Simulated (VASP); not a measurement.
Given:

```xyz
2
Lattice="4.0730 -2.3419 0.0000 4.0730 2.3419 0.0000 2.8583 0.0000 3.8142" Properties=species:S:1:pos:R:3 pbc="T T T"
Bi     2.5750     0.0000     0.8925
Bi     8.4760     0.0000     2.9217
```

Level of theory: PBE GGA, VASP's PBE PAW potentials (set 64) (plane waves; VASP). Numerical set-up: EDIFF = 1E-5, 400 eV cut-off, 9×9×9 Γ-centred mesh, first-order Methfessel-Paxton smearing of 0.10 eV, potentials Bi_d.

What does the run give for the energy per atom (σ→0), largest force?

```
Quantity                       Result
---------------------  --------------
energy per atom (σ→0)  -3.873 eV/atom
largest force              0.382 eV/Å
```

The absolute energy has meaning only against runs of the same code, potentials and settings.

The compound is Bi in the a7 structure. The cell was not relaxed at this level. The run is one of a series of settings (EDIFF = 1E-5 against the base run), some of them coarse on purpose.
